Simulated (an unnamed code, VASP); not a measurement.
# Cross-check of SnO2 between VASP and the unnamed code, part 2 of 2

One calculation is typed for both programs; each brings its own data sets. How far apart do they land? Of the first pair: The structure shown is the end of the unnamed-code relaxation below.

VASP 6.6.1 and the unnamed code.

So far: The starting structure; the unnamed code: relaxation, PBE; VASP: single point, PBE, relaxed cell, pair 1; Side by side.

## 6. VASP: single point, PBE, start cell, pair 2

Level of this step: PBE; plane waves and PAW (Sn_d, O) (VASP).

The same cell, functional, mesh and smearing now go to VASP, with its own data sets.

Contents of INCAR:

```
SYSTEM = SnO2
PREC = Accurate
ENCUT = 520
EDIFF = 1E-06
NELM = 120
ISMEAR = 0
SIGMA = 0.1
LREAL = .FALSE.
ALGO = Normal
GGA = PE
NBANDS = 19
LORBIT = 11
LWAVE = .FALSE.
LCHARG = .FALSE.
ISIF = 2
LDIPOL = .TRUE.
IDIPOL = 3
DIPOL = 0.5 0.5 0.348
LVHAR = .TRUE.
LASPH = .TRUE.
GGA_COMPAT = .FALSE.
EFERMI = MIDGAP
NELMDL = -8
KPAR = 2
```

Contents of POSCAR:

```
SnO2
1.0
    3.3199970000      0.0000000000      0.0000000000
   -1.6599990000      2.8752020000      0.0000000000
    0.0000000000      0.0000000000     28.7000000000
Sn O
1 2
Direct
    0.3333333758      0.6666665507      0.3484320557
    0.6666669254      0.3333334493      0.3911149826
    0.6666669254      0.3333334493      0.3057491289
```

Contents of KPOINTS:

```
Automatic mesh
0
Gamma
15 15 1
0 0 0
```

The projector-augmented-wave data sets are Sn_d and O (PBE family, release 64).

Started as:

```bash
$ mpirun -np 2 vasp_std
```

Numbers of over 12 decimals in the logs are rounded to 6 here.

The program printed:

```text
[... set-up lines as in an earlier step ...]
 entering main loop
       N       E                     dE             d eps       ncg     rms          rms(c)
DAV:   1     0.224187696413E+03    0.22419E+03   -0.11444E+04  1226   0.110E+03
DAV:   2     0.166722404988E+02   -0.20752E+03   -0.19941E+03  1444   0.259E+02
DAV:   3    -0.182882940696E+02   -0.34961E+02   -0.34185E+02  1206   0.124E+02
DAV:   4    -0.194105018844E+02   -0.11222E+01   -0.11208E+01  1381   0.267E+01
[...]
DAV:  20    -0.163198737458E+02   -0.50835E-05   -0.58483E-07  1088   0.400E-03    0.107E-03
DAV:  21    -0.163198748629E+02   -0.11171E-05   -0.82964E-08  1081   0.244E-03    0.570E-04
DAV:  22    -0.163198757386E+02   -0.87571E-06   -0.65607E-08   981   0.142E-03
   1 F= -.16319876E+02 E0= -.16316922E+02  d E =-.590756E-02
```

From OUTCAR (step 6):

```text
  Total       -5.7771074     -5.7771084     -0.3346025      0.0000010     -0.0000000      0.0000000
  in kB      -33.7857120    -33.7857180     -1.9568243      0.0000059     -0.0000000      0.0000000
  external PRESSURE =     -23.1760848 kB  Pullay stress =       0.0000000 kB

 POSITION                                       TOTAL-FORCE (eV/Angst)
 -----------------------------------------------------------------------------------
      0.00000      1.91680     10.00000         0.000000      0.000000      0.000000
      1.66000      0.95840     11.22500        -0.000000     -0.000000     -0.113780
      1.66000      0.95840      8.77500        -0.000000     -0.000000      0.113780
 -----------------------------------------------------------------------------------
    total drift:                               -0.001689     -0.000734     -0.000105

  FREE ENERGIE OF THE ION-ELECTRON SYSTEM (eV)
  ---------------------------------------------------
  free  energy   TOTEN  =       -16.3198757386 eV

  energy  without entropy=      -16.3139681745  energy(sigma->0) =      -16.31692196

[... 3 further parts left out ...]
[key lines of the parts left out:]
E-fermi :  -5.9627
```

The run ends at a pressure of -2.32 GPa, with forces up to 0.11 eV/Å.

## 7. Side by side

What differs besides the data sets and the points named for the pairs above, as far as they apply: the unnamed code takes its cutoff from its data sets, VASP runs at 520 eV. Total energies have different zeros and are not compared.

Forces (eV/Å; atoms numbered as in POSCAR):

```
atom       unnamed x, y, z          VASP x, y, z
 Sn1   0.000, 0.000, 0.000   0.000, 0.000, 0.000
  O2  0.000, 0.000, -0.149  0.000, 0.000, -0.114
  O3   0.000, 0.000, 0.149   0.000, 0.000, 0.114
```

The forces differ by 17 meV/Å r.m.s., which is 30.9 % of the r.m.s. force of 0.054 eV/Å (both taken over all components). Where the cell holds vacuum, a pressure given here is an average over it and none of the material.

## 8. The unnamed code: relaxation, PBE

This run makes the geometry at which the two programs are then compared.

The structure compared here is the end of the unnamed-code relaxation.

This is the run of step 5 again, met here at its other cell.

## 9. VASP: single point, PBE, relaxed cell, pair 3

The same cell, functional, mesh and smearing now go to VASP, with its own data sets.

INCAR is that of step 6.

Contents of POSCAR:

```
SnO2
1.0
    3.1015086663      0.0000000000      0.0000000000
   -1.5507543331      2.6859852950      0.0000000000
    0.0000000000      0.0000000000     28.7000000000
Sn O
1 2
Direct
    0.3333333333      0.6666666667      0.3484320557
    0.6666666667      0.3333333333      0.3912981121
    0.6666666667      0.3333333333      0.3055659994
```

KPOINTS is that of step 6.

Started as:

```bash
$ mpirun -np 2 vasp_std
```

The program printed:

```text
[... set-up lines as in an earlier step ...]
 entering main loop
       N       E                     dE             d eps       ncg     rms          rms(c)
DAV:   1     0.235075313073E+03    0.23508E+03   -0.11825E+04  1218   0.113E+03
DAV:   2     0.138809963947E+02   -0.22119E+03   -0.21338E+03  1440   0.275E+02
DAV:   3    -0.187304124253E+02   -0.32611E+02   -0.32228E+02  1233   0.128E+02
DAV:   4    -0.196952938184E+02   -0.96488E+00   -0.96426E+00  1514   0.265E+01
[...]
DAV:  20    -0.167283227213E+02   -0.43129E-05   -0.30636E-07  1082   0.549E-03    0.534E-04
DAV:  21    -0.167283240562E+02   -0.13349E-05   -0.74393E-08  1076   0.182E-03    0.225E-04
DAV:  22    -0.167283244453E+02   -0.38910E-06   -0.26408E-08  1047   0.130E-03
   1 F= -.16728324E+02 E0= -.16728324E+02  d E =-.106321E-06
```

From OUTCAR (step 9):

```text
  Total        0.1768027      0.1768027      0.1176115      0.0000000      0.0000000     -0.0000000
  in kB        1.1847885      1.1847885      0.7881372      0.0000000      0.0000000     -0.0000000
  external PRESSURE =       1.0525714 kB  Pullay stress =       0.0000000 kB

 POSITION                                       TOTAL-FORCE (eV/Angst)
 -----------------------------------------------------------------------------------
     -0.00000      1.79066     10.00000        -0.000000      0.000000      0.000000
      1.55075      0.89533     11.23026         0.000000     -0.000000      0.071889
      1.55075      0.89533      8.76974         0.000000     -0.000000     -0.071889
 -----------------------------------------------------------------------------------
    total drift:                               -0.000000      0.000000     -0.000027

  FREE ENERGIE OF THE ION-ELECTRON SYSTEM (eV)
  ---------------------------------------------------
  free  energy   TOTEN  =       -16.7283244453 eV

  energy  without entropy=      -16.7283243390  energy(sigma->0) =      -16.72832439

[... 2 parts as in an earlier step ...]

[... 1 further part left out ...]
[key lines of the parts left out:]
E-fermi :  -5.9162
```

The run ends at a pressure of 0.11 GPa, with forces up to 0.072 eV/Å.

## 10. Comparison

Both answers:

```
              quantity  unnamed  VASP  difference
gap on the k mesh (eV)   0.650  0.619      +0.031
```

Forces (eV/Å; atoms numbered as in POSCAR):

```
atom      unnamed x, y, z          VASP x, y, z
 Sn1  0.000, 0.000, 0.000   0.000, 0.000, 0.000
  O2  0.000, 0.000, 0.000   0.000, 0.000, 0.072
  O3  0.000, 0.000, 0.000  0.000, 0.000, -0.072
```

The forces differ by 34 meV/Å r.m.s., where the r.m.s. force is 0.000 eV/Å in the unnamed code and 0.034 eV/Å in VASP: the atoms lie near their places of rest in the unnamed code, so a percentage would say little (all taken over all components). A gap on the mesh is an upper bound, since the band edges may lie between its points. Where the cell holds vacuum, a pressure given here is an average over it and none of the material.

## 11. What came out

| Quantity | Value |
| --- | --- |
| r.m.s. force difference (single point, PBE, relaxed cell, pair 1) | 34 meV/Å |
| r.m.s. force difference (single point, PBE, start cell, pair 2) | 17 meV/Å |
| r.m.s. force difference (single point, PBE, relaxed cell, pair 3) | 34 meV/Å |

The r.m.s. force difference is 34 meV/Å (single point, PBE, relaxed cell, pair 1), beyond the 12 meV/Å picked in this series as the mark of a large difference. What causes the difference of the single point, PBE, relaxed cell, pair 1 pair stays open here. What causes the difference of the single point, PBE, start cell, pair 2 pair stays open here. What causes the difference of the single point, PBE, relaxed cell, pair 3 pair stays open here. How closely two codes agree says nothing of how well the functional describes the real material.

[Lines on the potential files, build, host, timing and source positions are cut from VASP's logs without a mark.]

[Logs are printed without paths, hosts, clocks, repeated set-up lines and the standing remarks that a program may print on its own settings, such as how far it seeks lower states.]

[Hosts, paths, dates, database ids (printed as entryN), source tags and the programs' standing remarks are cut or masked in the printed files.]

[VASP runs that did not converge can be left out without a line of their own.]
